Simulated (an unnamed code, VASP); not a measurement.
**Cross-check of GaN between VASP and the unnamed code**

One calculation is typed for both programs; each brings its own data sets. How far apart do they land? The cell is generated by rule, not measured, and may not be a known phase. The structure shown is the end of the unnamed-code relaxation below.

Calculated with the unnamed code; plane waves, with VASP 6.6.1 beside it; PBE.

## (1) The structure

Symmetry: F-43m, No. 216, cubic system. Conventional cell: a = 4.549 Å, b = 4.549 Å, c = 4.549 Å, α = 90.00°, β = 90.00°, γ = 90.00°. Ga has 4 N at 1.97 Å nearest. N has 4 Ga at 1.97 Å nearest. Farther neighbours and most contacts between anions are not listed. That group holds within 0.01 Å; judged at 0.001 Å it is I-4m2 (No. 119).

Structure file:

```cif
data_structure
_symmetry_space_group_name_H-M 'P 1'
_symmetry_Int_Tables_number 1
_cell_length_a 3.2170
_cell_length_b 3.2170
_cell_length_c 4.5474
_cell_angle_alpha 90.000
_cell_angle_beta 90.000
_cell_angle_gamma 90.000
_cell_volume 47.06
loop_
_atom_site_label
_atom_site_type_symbol
_atom_site_fract_x
_atom_site_fract_y
_atom_site_fract_z
_atom_site_occupancy
Ga1 Ga 0.00000 0.00000 0.00000 1
Ga2 Ga 0.50000 0.50000 0.50000 1
N3 N 0.50000 0.00000 0.25000 1
N4 N 0.00000 0.50000 0.75000 1
```

## (2) the unnamed code: relaxation, PBE

The unnamed code runs on its default PAW (the set named soft_2) files.

This run makes the geometry at which the two programs are then compared.

input.yaml reads:

```yaml
crystal:
  lattice:
    - [3.217, 0.0, 0.0]
    - [0.0, 3.217, 0.0]
    - [0.0, 0.0, 4.5503324789]
  atoms:
    - { symbol: Ga, position: [0.0, 0.0, 0.0] }
    - { symbol: "N", position: [0.5, 0.0, 0.25] }
    - { symbol: Ga, position: [0.5, 0.5, 0.5] }
    - { symbol: "N", position: [0.0, 0.5, 0.75] }
kpoints:
  mp_grid: { grid: [8, 8, 6] }
scf:
  occupations: { method: fixed }
  max_iter: 120
hamiltonian:
  xc: pbe
output: {}
relax:
  f_tol: 0.01
  max_steps: 40
  cell: { fix: [a, b, angles] }
```

Launch:

```sh
> dft run input.yaml --threads 4 --pin off --max-ram 10240MiB --backend cpu --events-out ev --progress --plain --runs-dir out
```

Numbers of over 12 decimals in the logs are rounded to 6 here.

Output:

```text
Engine: dft, x86_64-unknown-linux-gnu
Pseudopotentials: kind: paw
Pseudopotential: Ga, paw, valence charge 13, recommended cutoff 420 eV (normal), Ga.paw
Pseudopotential: N, paw, valence charge 5, recommended cutoff 420 eV (normal), N.paw
Functional definition: PBE
  parameter kappa = 0.804
  parameter beta = 0.066725
  exchange = pbe_x(kappa = kappa, mu = beta*pi^2/3)
  correlation = pbe_c(beta = beta)
Crystal: 4 atoms, lattice volume = 47.092 Å³
Basis set: ecut = 420 eV, 919 PW (Γ), exchange–correlation on 48×48×64 points (8 copies of the dense FFT grid, shifted against one another)
Bands: 22, of which v1, the nominal top of the filled ones, is band 18 counted from 1 (17 counted from 0)
Symmetry: 16 space group operations
Space group: I-4m2 (ITA 119), of the structure as read, at distance tolerance 3.6e-5 Å
k-points: 60 of 384 (time reversal used)
Non-local potential: Ga, projectors of the file, l = 0: 2, l = 1: 2, l = 2: 3, l = 3: 1
Non-local potential: N, projectors of the file, l = 0: 2, l = 1: 2, l = 2: 1
PAW form: soft (Blöchl's): semilocal exchange-correlation on the pseudo side does not see the compensation charge
PAW one-centre angular grid: Ga, 590 points (default); XC on 64 Gauss nodes
PAW one-centre angular grid: N, 110 points (default); XC on 64 Gauss nodes
Initial density: superposition of atomic densities (neutral atoms: chi_scale 0, normalization atom), corrected by the library's trained network
Initial wavefunctions: pseudopotential atomic-orbital guess
Functional: x = pbe(κ = 0.804, μ = 0.219515), c = pbe(β = 0.066725)
SCF iter   1: F=—  HF=-8335.814860 eV  |F-HF|=—  |Δ(HF+E_count)|=         —  Δρ=6.69e-4  dr2=1.02e-4  ethr=1.77e-3  ⟨swp⟩=4.3  Hψ=4574  notcnv=0  defer=82
preconditioner: auto → none  [insulator: Δε(μ)=1.531 eV  Ē_g=16.315 eV  n_scr=14 (ndim 8)  ℏωp=32.5 eV  f_vac=0.002  ε∞_Penn≈5.0]
SCF iter   2: F=—  HF=-8335.815492 eV  |F-HF|=—  |Δ(HF+E_count)|=   6.31e-4  Δρ=3.67e-4  dr2=2.40e-5  ethr=2.82e-7  ⟨swp⟩=2.9  Hψ=3164  notcnv=0  defer=119
SCF iter   3: F=—  HF=-8335.815602 eV  |F-HF|=—  |Δ(HF+E_count)|=   1.11e-4  Δρ=1.74e-4  dr2=5.35e-6  ethr=6.68e-8  ⟨swp⟩=2.0  Hψ=2293  notcnv=0  defer=48
SCF iter   4: F=—  HF=-8335.815631 eV  |F-HF|=—  |Δ(HF+E_count)|=   2.85e-5  Δρ=5.74e-5  dr2=8.91e-7  ethr=1.49e-8  ⟨swp⟩=2.0  Hψ=2400  notcnv=0  defer=88
iter 5 did not close the SCF: its close was put off for the readings that it lacked (scf_convergence_deferred on its scf_iter line)
SCF iter   5: F=-8335.815632 eV  HF=-8335.815632 eV  |F-HF|=1.52e-8  |Δ(HF+E_count)|=   1.29e-6  Δρ=8.34e-6  dr2=1.60e-8  ethr=2.47e-9  ⟨swp⟩=2.5  Hψ=2328  notcnv=0  defer=99
SCF iter   6: F=-8335.815632 eV  HF=-8335.815632 eV  |F-HF|=1.20e-8  |Δ(HF+E_count)|=   4.81e-8  Δρ=7.03e-6  dr2=1.17e-8  ethr=4.44e-11  ⟨swp⟩=2.0  Hψ=4994  notcnv=0
SCF 1 converged in 6 iterations: F = -8335.815632 eV  dr2 = 1.17e-8
  greatest PAW one-centre occupation: 0.995 electrons in one spin orbital (limit 2), on the Ga atom at site 2 (counted from 0), in its partial waves of l = 2
relax step   1: F+E_penalty+E_count = -8335.81563224 eV  Δ(F+E_penalty+E_count) = +0.000e0 eV  max|allowed force component| = 3.296e-17 eV/Å  Δτ_max = 0.0000 Å  P = -0.147 GPa  Ω = 47.092 Å³  fix = [a, b, alpha, beta, gamma]  reactions: a -0.137, b -0.137 GPa  (6 SCF iters, dr2 threshold 1.00e-7 eV, accepted)
[...]
relax step   2: F+E_penalty+E_count = -8335.81570980 eV  Δ(F+E_penalty+E_count) = -7.756e-5 eV  max|allowed force component| = 2.168e-16 eV/Å  Δτ_max = 0.0000 Å  P = -0.070 GPa  Ω = 47.071 Å³  energy of the carried Pulay correction = +6.320e-5 eV  fix = [a, b, alpha, beta, gamma]  reactions: a -0.078, b -0.078 GPa  (3 SCF iters, dr2 threshold 7.14e-8 eV, accepted)
[...]
relax step   3: F+E_penalty+E_count = -8335.81574204 eV  Δ(F+E_penalty+E_count) = -3.225e-5 eV  max|allowed force component| = 1.735e-16 eV/Å  Δτ_max = 0.0000 Å  P = -0.033 GPa  Ω = 47.061 Å³  energy of the carried Pulay correction = +9.372e-5 eV  fix = [a, b, alpha, beta, gamma]  reactions: a -0.050, b -0.050 GPa  (4 SCF iters, dr2 threshold 7.57e-9 eV, accepted)
[...]
relax step   4: F+E_penalty+E_count = -8335.81565410 eV  Δ(F+E_penalty+E_count) = +8.795e-5 eV  max|allowed force component| = 1.839e-16 eV/Å  Δτ_max = 0.0000 Å  P = -0.036 GPa  Ω = 47.061 Å³  fix = [a, b, alpha, beta, gamma]  reactions: a -0.052, b -0.052 GPa  stress off target by 4.72e-3 GPa on what of the cell is left free  SCF on the basis re-selected at this cell (its energy is not comparable with the rows above)  (5 SCF iters)
basis re-selected at this cell: Δ(F+E_penalty+E_count) = +8.795e-5 eV, ΔP = -0.003 GPa vs the last step (what re-selecting the basis moved, of the pressure what is left beyond the Pulay correction that the steps carried, after the strain that the cell walked since its last selection, with what the two solves' SCF thresholds leave and, on support functions, any second-order correction that the steps lacked; it is no m [...]
SCF converged after 5 iterations
Free energy (F): -8335.815654 eV
Harris-Foulkes:  -8335.815654 eV  (|F-HF|=7.28e-12)
Internal energy: -8335.815654 eV  (E = F + TS)
E sigma→0 (E₀):  -8335.815654 eV
Fermi energy:    9.236534 eV
--- Per-component energies (eV) ---
  E_band       = -24.630393
  E_kinetic    = 491.984817
  E_local      = -3943.239383  (includes V_loc(G=0)·N_el)
  E_nonlocal   = 948.463560
  E_hartree    = 1810.109795
  E_xc         = -256.805031
  E_vxc        = -267.214187  (∫ρ·V_xc dr)
  E_paw        = -4240.642217  (= ΣΔE_a)
  E_vpaw       = -874.844842  (= ΣTr[D̂ρ^β])
  E_aug_tail   = 0.000062  (compensation charges beyond the density's cutoff)
  E_ewald      = -3145.687257
  E_smearing   = -0.000000  (= −TS)
  E_closure    = 0.000000  (closes the sum)
  Σ components = -8335.815654   (vs F -8335.815654, Δ=0.00e0)
--- Forces (eV/Å), atoms counted from 1 ---
  atom   1  Ga    -0.00000000     0.00000000     0.00000000
  atom   2  N      0.00000000    -0.00000000    -0.00000000
  atom   3  Ga    -0.00000000     0.00000000     0.00000000
  atom   4  N      0.00000000    -0.00000000    -0.00000000
  max |Σ_I F_I| component: 9.71e-17 eV/Å
--- Stress (GPa, compression-positive) ---
       -0.051634       0.000000       0.000000
        0.000000      -0.051634       0.000000
        0.000000       0.000000      -0.004722
  P = ⅓ Tr σ = -0.0360 GPa (-0.360 kbar)
--- Relaxed structure (3 steps of the walk, 3 accepted, 1 SCFs on fresh bases) ---
  F+E_penalty+E_count = -8335.81565410 eV   max|allowed force component| = 1.839e-16 eV/Å   (the final SCF, on the basis selected at the relaxed cell)
  cell:  # Å, volume = 47.0613 Å³
    - [3.217, 0.0, 0]
    - [0.0, 3.217, 0]
    - [0, 0, 4.547389]
  atoms:
    - { symbol: Ga, position: [0, 0, 0] }
    - { symbol: N, position: [0.500000, 0, 0.25] }
    - { symbol: Ga, position: [0.500000, 0.500000, 0.5] }
    - { symbol: N, position: [0, 0.500000, 0.750000] }
```

It took 4.8 s on 4 threads of AMD EPYC 7R43 (Zen 3), shared host; peak memory 0.44 GiB.

## (3) VASP: single point, PBE

The same cell, functional and mesh now go to VASP, with its own data sets.

Lines of VASP's logs that name or quote its potential files are left out.

INCAR reads:

```
SYSTEM = GaN
PREC = Accurate
ENCUT = 600
EDIFF = 1E-06
NELM = 120
ISMEAR = 0
SIGMA = 0.01
LREAL = .FALSE.
ALGO = Normal
GGA = PE
NBANDS = 24
LORBIT = 11
LWAVE = .FALSE.
LCHARG = .FALSE.
ISIF = 2
LASPH = .TRUE.
GGA_COMPAT = .FALSE.
EFERMI = MIDGAP
```

POSCAR reads:

```
GaN
1.0
    3.2170000000      0.0000000000      0.0000000000
    0.0000000000      3.2170000000      0.0000000000
    0.0000000000      0.0000000000      4.5473890532
Ga N
2 2
Direct
    0.0000000000      0.0000000000      0.0000000000
    0.5000000000      0.5000000000      0.5000000000
    0.5000000000      0.0000000000      0.2500000000
    0.0000000000      0.5000000000      0.7500000000
```

KPOINTS reads:

```
Automatic mesh
0
Gamma
8 8 6
0 0 0
```

PAW data sets: Ga_d and N (PBE family, release 64).

Launch:

```sh
> mpirun -np 1 vasp_std
```

Output:

```text
[banner, memory and clock lines left out]
running    1 mpi-ranks, on    1 nodes
 distrk:  each k-point on    1 cores,    1 groups
 distr:  one band on    1 cores,    1 groups

 POSCAR found type information on POSCAR GaN
 POSCAR found :  2 types and       4 ions
 LDA part: xc-table for (Slater+PW92), standard interpolation
 POSCAR, INCAR and KPOINTS ok, starting setup
 FFT: planning ... GRIDC
 FFT: planning ... GRID_SOFT
 FFT: planning ... GRID
 WAVECAR not read
 entering main loop
       N       E                     dE             d eps       ncg     rms          rms(c)
DAV:   1     0.277655792420E+03    0.27766E+03   -0.20012E+04  3192   0.295E+03
DAV:   2     0.636161620875E+01   -0.27129E+03   -0.25921E+03  3160   0.537E+02
DAV:   3    -0.270396627244E+02   -0.33401E+02   -0.33076E+02  3360   0.149E+02
DAV:   4    -0.282069624844E+02   -0.11673E+01   -0.11647E+01  3856   0.304E+01
DAV:   5    -0.282244938142E+02   -0.17531E-01   -0.17515E-01  3384   0.333E+00    0.108E+01
DAV:   6    -0.242103756952E+02    0.40141E+01   -0.12429E+01  4936   0.524E+01    0.299E+00
DAV:   7    -0.243298361752E+02   -0.11946E+00   -0.16279E+00  3000   0.109E+01    0.268E+00
DAV:   8    -0.243274825649E+02    0.23536E-02   -0.21157E-01  4504   0.652E+00    0.830E-01
DAV:   9    -0.243092153997E+02    0.18267E-01   -0.80248E-02  4912   0.474E+00    0.356E-01
DAV:  10    -0.243100554473E+02   -0.84005E-03   -0.47070E-03  3288   0.711E-01    0.999E-02
DAV:  11    -0.243098768886E+02    0.17856E-03   -0.14950E-03  4320   0.698E-01    0.426E-02
DAV:  12    -0.243098908560E+02   -0.13967E-04   -0.16462E-04  3120   0.953E-02    0.370E-02
DAV:  13    -0.243098891095E+02    0.17465E-05   -0.68802E-05  4536   0.885E-02    0.155E-02
DAV:  14    -0.243098873286E+02    0.17809E-05   -0.94795E-06  3280   0.238E-02    0.140E-02
DAV:  15    -0.243098870876E+02    0.24099E-06   -0.89775E-07  2144   0.698E-03
   1 F= -.24309887E+02 E0= -.24309887E+02  d E =0.000000E+00
```

OUTCAR, selected parts (step 3):

```text
ion  position               nearest neighbor table
   1  0.000  0.000  0.000-   3 1.97   4 1.97   4 1.97   3 1.97
   2  0.500  0.500  0.500-   3 1.97   4 1.97   3 1.97   4 1.97
   3  0.500  0.000  0.250-   1 1.97   2 1.97   2 1.97   1 1.97
   4  0.000  0.500  0.750-   1 1.97   2 1.97   1 1.97   2 1.97

  LATTYP: Found a simple tetragonal cell.
 ALAT       =     3.2170000000
 C/A-ratio  =     1.4135495969

 Subroutine GETGRP returns: Found  8 space group operations
 (whereof  8 operations were pure point group operations)

The static configuration has the point symmetry D_2d.

 Found     60 irreducible k-points:

   k-points           NKPTS =     60   k-points in BZ     NKDIM =     60   number of bands    NBANDS=     24

   dimension x,y,z NGX =    28 NGY =   28 NGZ =   36
   dimension x,y,z NGXF=    56 NGYF=   56 NGZF=   72

   ENCUT  =  600.0 eV  44.10 Ry    6.64 a.u.   6.43  6.43  9.08*2*pi/ulx,y,z

   NELECT =      36.0000    total number of electrons

 k-points in reciprocal lattice and weights: Automatic mesh
   0.00000000  0.00000000  0.00000000       0.003
   0.12500000  0.00000000  0.00000000       0.010
   0.25000000  0.00000000  0.00000000       0.010
   0.37500000  0.00000000  0.00000000       0.010
   0.50000000  0.00000000  0.00000000       0.005
   0.12500000  0.12500000  0.00000000       0.010
   0.25000000  0.12500000  0.00000000       0.021
   0.37500000  0.12500000  0.00000000       0.021
   0.50000000  0.12500000  0.00000000       0.010
[...]
0.50000000  0.37500000  0.50000000       0.010
   0.50000000  0.50000000  0.50000000       0.003

 average (electrostatic) potential at core
       1 -63.8251       2 -63.8251       3 -62.3674       4 -62.3674

 E-fermi :   5.7578

 k-point     1 :       0.0000    0.0000    0.0000
  band No.  band energies     occupation
    ...
     14       2.3761      2.00000
     15       2.3761      2.00000
     16       4.9834      2.00000
     17       4.9834      2.00000
     18       4.9855      2.00000
     19       6.5302      0.00000
     20       8.3274      0.00000
     21      11.4750      0.00000
     22      15.1121      0.00000
     23      15.1134      0.00000
    ...

 k-point     2 :       0.1250    0.0000    0.0000
  band No.  band energies     occupation
    ...
     14       1.7557      2.00000
     15       2.5111      2.00000
     16       3.9013      2.00000
     17       4.7322      2.00000
     18       4.9387      2.00000
     19       7.4576      0.00000
     20       8.9037      0.00000
     21      11.9029      0.00000
     22      14.5826      0.00000
     23      15.2552      0.00000
    ...

 k-point     3 :       0.2500    0.0000    0.0000
  band No.  band energies     occupation
    ...
     14       0.8791      2.00000
     15       2.3016      2.00000
     16       2.8871      2.00000
     17       3.9973      2.00000
     18       4.7820      2.00000
     19       8.7396      0.00000
     20       9.9315      0.00000
     21      12.6173      0.00000
     22      13.8058      0.00000
     23      15.2699      0.00000
    ...

  Total       -0.0292097     -0.0292097     -0.0139292      0.0000000      0.0000000      0.0000000
  in kB       -0.9944281     -0.9944281     -0.4742126      0.0000000      0.0000000      0.0000000
  external PRESSURE =      -0.8210229 kB  Pullay stress =       0.0000000 kB

  energy-cutoff  :      600.00
  volume of cell :       47.06
      direct lattice vectors                 reciprocal lattice vectors
     3.217000000  0.000000000  0.000000000     0.310848617  0.000000000  0.000000000
     0.000000000  3.217000000  0.000000000     0.000000000  0.310848617  0.000000000
     0.000000000  0.000000000  4.547389053     0.000000000  0.000000000  0.219906410

 POSITION                                       TOTAL-FORCE (eV/Angst)
 -----------------------------------------------------------------------------------
      0.00000      0.00000      0.00000         0.000000     -0.000000     -0.000000
      1.60850      1.60850      2.27369        -0.000000      0.000000      0.000000
      1.60850      0.00000      1.13685         0.000000     -0.000000     -0.000000
      0.00000      1.60850      3.41054         0.000000     -0.000000     -0.000000
 -----------------------------------------------------------------------------------
    total drift:                                0.000000      0.000000      0.000000

  FREE ENERGIE OF THE ION-ELECTRON SYSTEM (eV)
  ---------------------------------------------------
  free  energy   TOTEN  =       -24.3098870876 eV

  energy  without entropy=      -24.3098870876  energy(sigma->0) =      -24.30988709

 total charge
# of ion       s       p       d       tot
------------------------------------------
    1        0.785   0.865  10.161  11.812
    2        0.785   0.865  10.161  11.812
    3        1.223   2.488   0.000   3.711
    4        1.223   2.488   0.000   3.711
--------------------------------------------------
tot          4.017   6.706  20.322  31.045

[... 3 further parts left out ...]
```

The run ends at a pressure of -0.08 GPa.

## (4) Comparison

Known differences besides the potentials themselves: fixed occupations in the unnamed code, narrow Gaussian smearing in VASP; the cutoff is 420 eV in the unnamed code and 600 eV in VASP; the unnamed code's pressure holds a Pulay correction, VASP's none. Total energies have different zeros and are not compared.

Both answers:

```csv
quantity,unnamed code,VASP,difference
pressure (GPa),-0.04,-0.08,+0.05
gap on the k mesh (eV),1.538,1.545,-0.007
```

A gap on the mesh is an upper bound, since the band edges may lie between its points.

## (5) What came out

```
difference in gap on the k mesh (single point, PBE) : -0.0067 eV
```

**Reading.** The difference in gap on the k mesh is -0.0067 eV (single point, PBE), within the 0.08 eV picked in this series as the mark of a large difference. Such differences can come from data sets, numerical settings and the points named under the comparisons, not from the functional's error against experiment.

[Lines on the potential files, build, host, timing and source positions are cut from VASP's logs without a mark.]

[Logs are printed without paths, hosts, clocks, repeated set-up lines and the standing remarks that a program may print on its own settings, such as how far it seeks lower states.]

[Hosts, paths, dates, database ids (printed as entryN), source tags and the programs' standing remarks are cut or masked in the printed files.]

[VASP runs that did not converge can be left out without a line of their own.]
